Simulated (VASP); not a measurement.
Here is the system:

```
CELL_PARAMETERS angstrom
      0.00000     1.90000     1.90000
      1.90000     0.00000     1.90000
      1.90000     1.90000     0.00000
ATOMIC_POSITIONS crystal
  Rh 0.00000 0.00000 0.00000
```

All values below come from r2SCAN meta-GGA, VASP's PBE PAW potentials (set 64) (plane waves; VASP). Settings: 480 eV cut-off, 20×20×20 Γ-centred mesh, first-order Methfessel-Paxton smearing of 0.10 eV, potentials Rh_pv.

Stress in GPa, positive for a compressed cell; the cube axes lie along x, y and z, and the ions stay on their sites.

```json
[
 {"strain": "none", "σxx": "1.16", "σyy": "1.16", "σzz": "1.16"},
 {"strain": "εzz = +0.5 %", "σxx": "0.16", "σyy": "0.16", "σzz": "-1.10"},
 {"strain": "εzz = -0.5 %", "σxx": "2.19", "σyy": "2.19", "σzz": "3.49"},
 {"strain": "εzz = +1.0 %", "σxx": "-0.80", "σyy": "-0.80", "σzz": "-3.28"},
 {"strain": "εzz = -1.0 %", "σxx": "3.28", "σyy": "3.28", "σzz": "5.88"},
 {"strain": "εzz = +1.5 %", "σxx": "-1.72", "σyy": "-1.72", "σzz": "-5.39"},
 {"strain": "εzz = -1.5 %", "σxx": "4.41", "σyy": "4.41", "σzz": "8.34"},
 {"strain": "εzz = +2.0 %", "σxx": "-2.59", "σyy": "-2.59", "σzz": "-7.44"},
 {"strain": "εzz = -2.0 %", "σxx": "5.59", "σyy": "5.59", "σzz": "10.87"}
]
```

Question: Fit C11 and C12 to these rows, and predict the stress for εzz = +3.0 %.

Answer: Least squares on Δσ_i = −C11 ε_i − C12 (ε_j + ε_k) over all components shown gives C11 = 458 GPa and C12 = 204 GPa, and so σxx, σyy, σzz = -4.97, -4.97, -12.57 GPa. The run gave -4.23, -4.23, -11.35 GPa; the difference holds the non-linear terms and numerical noise.

Left out are shears, moved atoms, failed runs and, from the fit, strains over 2.5 %.

The compound is Rh in the fcc structure. The cell was not relaxed at this level.
